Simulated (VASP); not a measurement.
# GdCl3 (Pm-3m) in VASP: a series of runs

Runs on GdCl3. Level: PBE. Tasks: single point, relaxation of cell and atoms.

Program: VASP 6.6.1. These are calculated values, not measurements. Logs are shortened: lines on timing, memory, paths and dates and some standing lists are left out, and cuts for length are marked.

### Step 1. The cell of the first run

Symmetry: Pm-3m, No. 221, cubic system. The conventional cell has a = 4.418 Å, b = 4.418 Å, c = 4.418 Å, α = 90.00°, β = 90.00°, γ = 90.00°. Within 4.1 Å of Gd (site symmetry m-3m) lie 12 Cl at 3.12 Å. Within 4.1 Å of Cl (site symmetry 4/mmm) lie 4 Gd at 3.12 Å and 8 Cl at 3.12 Å.

The cell was generated, and may not be a known phase.

### Step 2. Single point, PBE, collinear spin, ferromagnetic start

Contents of INCAR:

```
SYSTEM = GdCl3
  PREC = Accurate
  ENCUT = 600
  EDIFF = 1E-6
  ISMEAR = 0
  SIGMA = 0.1
  LREAL = .False.
  LASPH = .True.
  NELM = 200
  ALGO = Normal
  ISIF = 2
  LWAVE = .False.
  LCHARG = .True.
  ISPIN = 2
  MAGMOM = 7 0 0 0
  LORBIT = 11
  LMAXMIX = 6
  GGA = PE
  LELF = .True.
  LVHAR = .True.
  NBANDS = 32
  GGA_COMPAT = .False.
```

Contents of KPOINTS:

```
regular mesh
0
Gamma
  4 4 4
  0 0 0
```

Contents of POSCAR:

```
GdCl3
1.0
    4.4179272952      0.0000000000      0.0000000000
    0.0000000000      4.4179272952      0.0000000000
    0.0000000000      0.0000000000      4.4179272952
Gd Cl
1 3
Direct
    0.0000000000      0.0000000000      0.0000000000
    0.0000000000      0.5000000000      0.5000000000
    0.5000000000      0.0000000000      0.5000000000
    0.5000000000      0.5000000000      0.0000000000
```

Potentials or basis: VASP PAW PBE potentials, release 64 (Gd, Cl).

Run with:

```sh
cat potpaw_PBE.64/Gd/POTCAR potpaw_PBE.64/Cl/POTCAR > POTCAR
mpirun -np 1 vasp_std > vasp.out
```

OUTCAR:

```text
SYSTEM = GdCl3
   PREC = Accurate
   ENCUT = 600
   EDIFF = 1E-6
   ISMEAR = 0
   LREAL = .False.
   LASPH = .True.
   NELM = 200
   ISIF = 2
   ISPIN = 2
   LORBIT = 11
   GGA = PE

 ion  position               nearest neighbor table
   1  0.000  0.000  0.000-
   2  0.000  0.500  0.500-
   3  0.500  0.000  0.500-
   4  0.500  0.500  0.000-

  LATTYP: Found a simple cubic cell.
 ALAT       =     4.4179272952

  Lattice vectors:

 A1 = (   4.4179272952,   0.0000000000,   0.0000000000)
 A2 = (   0.0000000000,   4.4179272952,   0.0000000000)
 A3 = (   0.0000000000,   0.0000000000,   4.4179272952)

Analysis of symmetry for initial positions (statically):
=====================================================================
 Subroutine PRICEL returns:
 Original cell was already a primitive cell.

 Routine SETGRP: Setting up the symmetry group for a
 simple cubic supercell.

 Subroutine GETGRP returns: Found 48 space group operations
 (whereof 48 operations were pure point group operations)
 out of a pool of 48 trial point group operations.

The static configuration has the point symmetry O_h .

Analysis of symmetry for dynamics (positions and initial velocities):
=====================================================================
 Subroutine PRICEL returns:
 Original cell was already a primitive cell.

 Routine SETGRP: Setting up the symmetry group for a
 simple cubic supercell.

 Subroutine GETGRP returns: Found 48 space group operations
 (whereof 48 operations were pure point group operations)
 out of a pool of 48 trial point group operations.

The dynamic configuration has the point symmetry O_h .

Analysis of structural, dynamic, and magnetic symmetry:
=====================================================================
 Subroutine PRICEL returns:
 Original cell was already a primitive cell.

 Routine SETGRP: Setting up the symmetry group for a
 simple cubic supercell.

 Subroutine GETGRP returns: Found 48 space group operations
 (whereof 48 operations were pure point group operations)
 out of a pool of 48 trial point group operations.

The overall configuration has the point symmetry O_h .

 Subroutine INISYM returns: Found 48 space group operations
 (whereof 48 operations are pure point group operations),
 and found     1 'primitive' translations

----------------------------------------------------------------------------------------

                                     Primitive cell

  volume of cell :      86.2295

  direct lattice vectors                    reciprocal lattice vectors
     4.417927295  0.000000000  0.000000000     0.226350488  0.000000000  0.000000000
     0.000000000  4.417927295  0.000000000     0.000000000  0.226350488  0.000000000
     0.000000000  0.000000000  4.417927295     0.000000000  0.000000000  0.226350488

  length of vectors
     4.417927295  4.417927295  4.417927295     0.226350488  0.226350488  0.226350488

  position of ions in fractional coordinates (direct lattice)
     0.000000000  0.000000000  0.000000000
     0.000000000  0.500000000  0.500000000
     0.500000000  0.000000000  0.500000000
     0.500000000  0.500000000  0.000000000

  ion indices of the primitive-cell ions
   primitive index   ion index
                 1           1
                 2           2
                 3           3
                 4           4

----------------------------------------------------------------------------------------

 KPOINTS: regular mesh

Automatic generation of k-mesh.
 Grid dimensions read from file:
 generate k-points for:    4    4    4

 Generating k-lattice:

  Cartesian coordinates                     Fractional coordinates (reciprocal lattice)
     0.056587622  0.000000000  0.000000000     0.250000000  0.000000000  0.000000000
     0.000000000  0.056587622  0.000000000     0.000000000  0.250000000  0.000000000
     0.000000000  0.000000000  0.056587622     0.000000000  0.000000000  0.250000000

  Length of vectors
     0.056587622  0.056587622  0.056587622

  Shift w.r.t. Gamma in fractional coordinates (k-lattice)
     0.000000000  0.000000000  0.000000000

 Subroutine IBZKPT returns following result:
 ===========================================

 Found     10 irreducible k-points:

 Following reciprocal coordinates:
            Coordinates               Weight
  0.000000  0.000000  0.000000      1.000000
  0.250000  0.000000  0.000000      6.000000
  0.500000  0.000000  0.000000      3.000000
  0.250000  0.250000  0.000000     12.000000
  0.500000  0.250000  0.000000     12.000000
  0.500000  0.500000  0.000000      3.000000
  0.250000  0.250000  0.250000      8.000000
  0.500000  0.250000  0.250000     12.000000
  0.500000  0.500000  0.250000      6.000000
  0.500000  0.500000  0.500000      1.000000
   k-points           NKPTS =     10   k-points in BZ     NKDIM =     10   number of bands    NBANDS=     32
   number of dos      NEDOS =    301   number of ions     NIONS =      4
   total plane-waves  NPLWV =  46656
   dimension x,y,z NGX =    36 NGY =   36 NGZ =   36
   dimension x,y,z NGXF=    72 NGYF=   72 NGZF=   72
   ions per type =               1   3
   NGX,Y,Z   is equivalent  to a cutoff of  13.55, 13.55, 13.55 a.u.
   NGXF,Y,Z  is equivalent  to a cutoff of  27.09, 27.09, 27.09 a.u.
 SYSTEM =  GdCl3
   PREC   = accura    normal or accurate (medium, high low for compatibility)
   ISTART =      0    job   : 0-new  1-cont  2-samecut
   ICHARG =      2    charge: 1-file 2-atom 10-const
   ISPIN  =      2    spin polarized calculation?
   LNONCOLLINEAR =      F non collinear calculations
   LSORBIT =      F    spin-orbit coupling
   LASPH  =      T    aspherical Exc in radial PAW
   ENCUT  =  600.0 eV  44.10 Ry    6.64 a.u.   8.82  8.82  8.82*2*pi/ulx,y,z
   NELM   =    200;   NELMIN=  2; NELMDL= -5     # of ELM steps
   EDIFF  = 0.1E-05   stopping-criterion for ELM
   LREAL  =      F    real-space projection
   EDIFFG = 0.1E-04   stopping-criterion for IOM
   NSW    =      0    number of steps for IOM
   IBRION =     -1    ionic relax: 0-MD 1-quasi-New 2-CG
   NFREE  =      0    steps in history (QN), initial steepest desc. (CG)
   ISIF   =      2    stress and relaxation
   ISYM   =      2    0-nonsym 1-usesym 2-fastsym
   POTIM  = 0.5000    time-step for ionic-motion
   TEBEG  =    0.0;   TEEND  =   0.0 temperature during run
   PSTRESS=    0.0 pullay stress
   NELECT =      39.0000    total number of electrons
   NUPDOWN=      -1.0000    fix difference up-down
   EMIN   =  10.00;   EMAX   =-10.00  energy-range for DOS
   EFERMI =   0.00;   METHOD = LEGACY
   ISMEAR =     0;   SIGMA  =   0.10  broadening in eV -4-tet -1-fermi 0-gaus
   EFERMI_NEDOS =   21; number of points for ismear=-14 and -15
   IALGO  =     38    algorithm
   IMIX   =      4    mixing-type and parameters
     AMIX     =   0.40;   BMIX     =  1.00
     AMIX_MAG =   1.60;   BMIX_MAG =  1.00
  volume/ion in A,a.u.               =      21.56       145.48
  Fermi-wavevector in a.u.,A,eV,Ry     =   1.256641  2.374707 21.485585  1.579146
  Thomas-Fermi vector in A             =   2.390339
   LORBIT       =     11    0 simple, 1 ext, 2 COOP (PROOUT), +10 PAW based schemes
   GGA     = PE    functional components
   LHFCALC =     F    Hartree Fock is set to
   AEXX    =    0.0000 exact exchange contribution
   IVDW    =     0    specifies the selected vdW correction
   LEPSILON=     F    determine dielectric tensor
   LRPA    =     F    only Hartree local field effects (RPA)
 spin polarized calculation
 Gauss-broadening in eV      SIGMA  =   0.10
  energy-cutoff  :      600.00
  volume of cell :       86.23
 maximum number of plane-waves:      2897
 NGX is ok and might be reduce to    36
   NGX = 17   NGY = 17   NGZ = 17

 number of electron      38.9999997 magnetization       6.9785629

 Free energy of the ion-electron system (eV)
  ---------------------------------------------------
  ext. energy  EPLUGINS =         0.00000000
  ---------------------------------------------------
  free energy    TOTEN  =       -23.66148126 eV

  energy without entropy =      -23.64817105  energy(sigma->0) =      -23.65482615

 E-fermi :   3.7235     XC(G=0): -10.0680

 val. band max:        3.6935011529   @ k =   0.5000   0.5000   0.5000
 cond. band min:       3.8566112736   @ k =   0.5000   0.5000   0.0000
 fundamental gap:      0.1631101207
 Fermi energy:         3.7234515395

 spin component 1

 k-point     1 :       0.0000    0.0000    0.0000
  band No.  band energies     occupation
      1     -42.0923      1.00000
      2     -19.3539      1.00000
      3     -19.3539      1.00000
      4     -19.3539      1.00000
      5     -11.8156      1.00000
      6      -9.9777      1.00000
[... 329 lines left out ...]
     30      14.4176      0.00000
     31      14.4176      0.00000
 Fermi energy:         3.7234515395

 spin component 2

 k-point     1 :       0.0000    0.0000    0.0000
  band No.  band energies     occupation
      1     -39.0017      1.00000
      2     -17.1749      1.00000
      3     -17.1749      1.00000
      4     -17.1749      1.00000
      5     -11.7777      1.00000
      6      -9.9478      1.00000
[... 329 lines left out ...]
     30      14.5632      0.00000
     31      14.5632      0.00000
 [bands above 31 left out]

------------------------ aborting loop because EDIFF is reached ----------------------------------------

  FORCE on cell =-STRESS in cart. coord.  units (eV):
  Direction    XX          YY          ZZ          XY          YZ          ZX
  --------------------------------------------------------------------------------------
  -------------------------------------------------------------------------------------
  Total        0.1342348      0.1342348      0.1342348      0.0000000      0.0000000     -0.0000000
  in kB        2.4941346      2.4941346      2.4941346      0.0000000      0.0000000     -0.0000000
  external PRESSURE =       2.4941346 kB  Pullay stress =       0.0000000 kB

 VOLUME and BASIS-vectors are now :
 -----------------------------------------------------------------------------
  energy-cutoff  :      600.00
  volume of cell :       86.23
      direct lattice vectors                 reciprocal lattice vectors
     4.417927295  0.000000000  0.000000000     0.226350488  0.000000000  0.000000000
     0.000000000  4.417927295  0.000000000     0.000000000  0.226350488  0.000000000
     0.000000000  0.000000000  4.417927295     0.000000000  0.000000000  0.226350488

 POSITION                                       TOTAL-FORCE (eV/Angst)
 -----------------------------------------------------------------------------------
      0.00000      0.00000      0.00000         0.000000      0.000000      0.000000
      0.00000      2.20896      2.20896         0.000000      0.000000      0.000000
      2.20896      0.00000      2.20896         0.000000      0.000000      0.000000
      2.20896      2.20896      0.00000         0.000000      0.000000      0.000000
 -----------------------------------------------------------------------------------
    total drift:                                0.000000      0.000000      0.000000

  FREE ENERGIE OF THE ION-ELECTRON SYSTEM (eV)
  ---------------------------------------------------
  free  energy   TOTEN  =       -23.6614812592 eV

  energy  without entropy=      -23.6481710507  energy(sigma->0) =      -23.65482615

 total charge

# of ion       s       p       d       f       tot
--------------------------------------------------
    1        1.999   5.605   0.271   7.097  14.973
    2        1.605   3.534   0.000   0.000   5.139
    3        1.605   3.534   0.000   0.000   5.139
    4        1.605   3.534   0.000   0.000   5.139
--------------------------------------------------
tot          6.814  16.207   0.271   7.097  30.390

 magnetization (x)

# of ion       s       p       d       f       tot
--------------------------------------------------
    1       -0.010  -0.086   0.035   6.750   6.689
    2        0.001   0.022   0.000   0.000   0.023
    3        0.001   0.022   0.000   0.000   0.023
    4        0.001   0.022   0.000   0.000   0.023
--------------------------------------------------
tot         -0.007  -0.020   0.035   6.750   6.758
```

Run time: 5.8 min. Hardware: 1 thread of Intel Xeon 8259CL, shared host; peak memory 0.28 GiB.

Results:

```yaml
Free_energy: -23.6615 eV
Pressure: 0.2 GPa
Band_gap_on_the_k_mesh: 0.16 eV (least direct gap 0.18 eV)
Net_moment: 6.98 μB per cell
Site_moments: Gd +6.69; Cl +0.02 μB
Valence_electrons_inside_the_program's_atomic_spheres: Gd 14.97; Cl 5.14
```

Levels at points of the mesh, in eV from the valence-band top:
Spin up:
```tsv
k point	band 20	band 21	band 22	band 23	band 24	band 25	band 26	band 27
(0.00, 0.00, 0.00)	-2.07	-0.34	-0.34	-0.34	1.24	1.24	2.21	2.21
(0.50, 0.00, 0.00)	-2.74	-1.97	-0.89	-0.89	2.42	2.77	3.56	4.55
(0.50, 0.50, 0.00)	-2.93	-2.06	-1.04	-0.11	2.85	3.12	4.10	4.56
(0.50, 0.50, 0.50)	-0.74	-0.74	-0.05	-0.05	2.74	2.74	2.74	2.81
```
Spin down:
```tsv
k point	band 14	band 15	band 16	band 17	band 18	band 19
(0.00, 0.00, 0.00)	-0.30	-0.30	-0.30	0.22	0.25	0.25
(0.50, 0.00, 0.00)	-1.96	-0.84	-0.84	0.17	0.19	0.19
(0.50, 0.50, 0.00)	-2.07	-0.97	-0.06	0.16	0.16	0.17
(0.50, 0.50, 0.50)	-0.96	0.00	0.00	0.18	0.18	0.18
```

Caveat: spin-orbit coupling is left out, which moves the levels of the heavy elements; a cell with one magnetic atom can't hold antiferromagnetic order, which such compounds often take; semilocal functionals describe open f shells poorly, which spoils levels, moments and volumes.

### Step 3. Single point, PBE, collinear spin, ferromagnetic start

This run uses another cell than the first one, of 24.96 Å³/atom.

Contents of INCAR:

```
PREC = Accurate
ENCUT = 600
EDIFF = 1E-6
ISMEAR = 0
SIGMA = 0.1
LREAL = False
LASPH = True
NELM = 200
ALGO = Normal
ISIF = 2
LWAVE = False
LCHARG = True
ISPIN = 2
MAGMOM = 7 0 0 0
LORBIT = 11
LMAXMIX = 6
GGA = PE
LELF = True
LVHAR = True
NBANDS = 32
GGA_COMPAT = False
```

Contents of KPOINTS:

```
Automatic mesh
0
Gamma
  4 4 4
```

Contents of POSCAR:

```
GdCl3
1.0
    4.6388039200      0.0000000000      0.0000000000
    0.0000000000      4.6388039200      0.0000000000
    0.0000000000      0.0000000000      4.6388039200
Gd Cl
1 3
Direct
    0.0000000000      0.0000000000      0.0000000000
    0.0000000000      0.5000000000      0.5000000000
    0.5000000000      0.0000000000      0.5000000000
    0.5000000000      0.5000000000      0.0000000000
```

Potentials or basis: VASP PAW PBE potentials, release 64 (Gd, Cl).

Run with:

```sh
cat potpaw_PBE.64/Gd/POTCAR potpaw_PBE.64/Cl/POTCAR > POTCAR
mpirun -np 1 vasp_std > vasp.out
```

OUTCAR:

```text
PREC = Accurate
   ENCUT = 600
   EDIFF = 1E-6
   ISMEAR = 0
   LREAL = False
   LASPH = True
   NELM = 200
   ISIF = 2
   ISPIN = 2
   LORBIT = 11
   GGA = PE

 ion  position               nearest neighbor table
   1  0.000  0.000  0.000-
   2  0.000  0.500  0.500-
   3  0.500  0.000  0.500-
   4  0.500  0.500  0.000-

  LATTYP: Found a simple cubic cell.
 ALAT       =     4.6388039200

  Lattice vectors:

 A1 = (   4.6388039200,   0.0000000000,   0.0000000000)
[... 888 lines left out ...]
      direct lattice vectors                 reciprocal lattice vectors
     4.638803920  0.000000000  0.000000000     0.215572811  0.000000000  0.000000000
     0.000000000  4.638803920  0.000000000     0.000000000  0.215572811  0.000000000
     0.000000000  0.000000000  4.638803920     0.000000000  0.000000000  0.215572811

 POSITION                                       TOTAL-FORCE (eV/Angst)
 -----------------------------------------------------------------------------------
      0.00000      0.00000      0.00000         0.000000      0.000000      0.000000
      0.00000      2.31940      2.31940         0.000000      0.000000      0.000000
      2.31940      0.00000      2.31940         0.000000      0.000000      0.000000
      2.31940      2.31940      0.00000         0.000000      0.000000      0.000000
 -----------------------------------------------------------------------------------
    total drift:                                0.000000      0.000000     -0.000000

  FREE ENERGIE OF THE ION-ELECTRON SYSTEM (eV)
  ---------------------------------------------------
  free  energy   TOTEN  =       -23.3907335170 eV

  energy  without entropy=      -23.3658753812  energy(sigma->0) =      -23.37830445

 total charge

# of ion       s       p       d       f       tot
--------------------------------------------------
    1        1.995   5.598   0.221   7.137  14.951
    2        1.603   3.498   0.000   0.000   5.102
    3        1.603   3.498   0.000   0.000   5.102
    4        1.603   3.498   0.000   0.000   5.102
--------------------------------------------------
tot          6.805  16.093   0.221   7.137  30.256

 magnetization (x)

# of ion       s       p       d       f       tot
--------------------------------------------------
    1       -0.010  -0.085   0.033   6.706   6.644
    2        0.001   0.026   0.000   0.000   0.027
    3        0.001   0.026   0.000   0.000   0.027
    4        0.001   0.026   0.000   0.000   0.027
--------------------------------------------------
tot         -0.008  -0.008   0.033   6.706   6.723
```

Wall time 7.4 min (1 thread of Intel Xeon 8259CL, shared host); peak memory 0.33 GiB.

Results:

| Item | Value |
| --- | --- |
| Free energy | -23.3907 eV |
| Pressure | -5.8 GPa |
| Band gap on the k mesh | 0.11 eV (least direct gap 0.12 eV) |
| Net moment | 6.95 μB per cell |
| Site moments | Gd +6.64; Cl +0.03 μB |
| Valence electrons inside the program's atomic spheres | Gd 14.95; Cl 5.10 |

Levels at points of the mesh, in eV from the valence-band top:
Spin up:
```csv
k point,band 19,band 20,band 21,band 22,band 23,band 24,band 25,band 26,band 27,band 28
"(0.00, 0.00, 0.00)",-1.75,-1.75,-0.32,-0.32,-0.32,1.45,1.45,2.03,2.29,2.29
"(0.50, 0.00, 0.00)",-2.29,-2.29,-1.60,-0.73,-0.73,2.43,2.60,3.18,3.97,3.97
"(0.50, 0.50, 0.00)",-2.51,-2.51,-1.60,-0.90,-0.10,2.73,2.86,3.64,3.97,3.97
"(0.50, 0.50, 0.50)",-0.69,-0.69,-0.69,-0.07,-0.07,2.54,2.54,2.54,2.71,3.08
```
Spin down:
```
           k point  band 12  band 13  band 14  band 15  band 16  band 17  band 18  band 19  band 20  band 21
(0.00, 0.00, 0.00)    -1.89    -1.89    -0.27    -0.27    -0.27     0.15     0.17     0.17     0.17     0.26
(0.50, 0.00, 0.00)    -2.33    -2.33    -1.56    -0.67    -0.67     0.12     0.12     0.13     0.13     0.15
(0.50, 0.50, 0.00)    -2.49    -2.49    -1.58    -0.85    -0.04     0.11     0.11     0.11     0.14     0.15
(0.50, 0.50, 0.50)    -0.84    -0.84    -0.84     0.00     0.00     0.12     0.12     0.12     0.18     0.29
```

Caveat: the cell stands under tension; spin-orbit coupling is left out, which moves the levels of the heavy elements; a cell with one magnetic atom can't hold antiferromagnetic order, which such compounds often take; semilocal functionals describe open f shells poorly, which spoils levels, moments and volumes.

(Continued in part 2 of 2.)

The gap in the log of VASP goes by the Fermi energy; the results here count the filled bands.